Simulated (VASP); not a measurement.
Wanted: the native input for a VASP 6.6.1 run.

```
Task                   : single point
Functional             : r2SCAN
Potentials or basis    : VASP PAW PBE potentials, release 64 (Ir, Ba_sv, Pt)
Cutoff                 : 520 eV
k mesh                 : 4 × 4 × 4
Occupations            : fermi-dirac, width 0.1 eV
Spin                   : no spin polarisation
Dipole correction      : no
Further INCAR settings : ALGO = Normal; EDIFF = 1e-06; NBANDS = 32
```

The system is BaIrPt3.

```
CELL_PARAMETERS angstrom
4.46032 0.00000 0.00000
0.00000 4.46032 0.00000
0.00000 0.00000 4.46032
ATOMIC_POSITIONS crystal
Ir 0.00000 0.00000 0.00000
Ba 0.50000 0.50000 0.50000
Pt 0.50000 0.00000 0.00000
Pt 0.00000 0.50000 0.00000
Pt 0.00000 0.00000 0.50000
```

The cell was built by a generator and needn't be a form met in nature.

These files were run (other wordings do the same):

POSCAR

```
BaIrPt3
1.0
    4.4603196800      0.0000000000      0.0000000000
    0.0000000000      4.4603196800      0.0000000000
    0.0000000000      0.0000000000      4.4603196800
Ir Ba Pt
1 1 3
Direct
    0.0000000000      0.0000000000      0.0000000000
    0.5000000000      0.5000000000      0.5000000000
    0.5000000000      0.0000000000      0.0000000000
    0.0000000000      0.5000000000      0.0000000000
    0.0000000000      0.0000000000      0.5000000000
```

INCAR.step1

```
ALGO     = Normal         # electronic algorithm
EDIFF    = 1E-4           # SCF threshold, eV
ENCUT    = 520            # plane-wave cutoff, eV
GGA      = PE             # functional
ISMEAR   = -1             # smearing method
LASPH    = True           # aspherical terms in the spheres
LCHARG   = False          # write CHGCAR
LREAL    = False          # projectors in reciprocal space
LWAVE    = True           # write WAVECAR
NBANDS   = 32             # bands
NELM     = 100            # most SCF steps
PREC     = Accurate       # precision mode
SIGMA    = 0.1            # smearing width, eV
```

INCAR.step2

```
ALGO     = Normal         # electronic algorithm
EDIFF    = 1E-6           # SCF threshold, eV
ENCUT    = 520            # plane-wave cutoff, eV
ISIF     = 2              # what is computed and relaxed
ISMEAR   = -1             # smearing method
ISTART   = 1            
LASPH    = True           # aspherical terms in the spheres
LCHARG   = False          # write CHGCAR
LMIXTAU  = True         
LREAL    = False          # projectors in reciprocal space
LWAVE    = False          # write WAVECAR
METAGGA  = R2SCAN         # meta-GGA
NBANDS   = 32             # bands
NELM     = 100            # most SCF steps
PREC     = Accurate       # precision mode
SIGMA    = 0.1            # smearing width, eV
```

KPOINTS

```
k-points
0
Gamma
  4 4 4
```

Potentials or basis: VASP PAW PBE potentials, release 64 (Ir, Ba_sv, Pt).

The run is started by

```sh
$ cat potpaw_PBE.64/Ir/POTCAR potpaw_PBE.64/Ba_sv/POTCAR potpaw_PBE.64/Pt/POTCAR > POTCAR
$ cp INCAR.step1 INCAR
$ mpirun -np 1 vasp_std > vasp.out
$ cp INCAR.step2 INCAR
$ mpirun -np 1 vasp_std > vasp.out
```

It gave:

```yaml
Pressure: 72.6 GPa
Band_gap_on_the_k_mesh: none (metal or under the smearing width)
```

Caveat: the pressure on the cell as given is tens of GPa; the PAW data sets were made with another functional, which shifts forces and pressure a little.

It took 58 s on 1 thread of Intel(R) Xeon(R) 6975P-C (Granite Rapids), with other jobs on the host, peak memory 0.23 GiB.
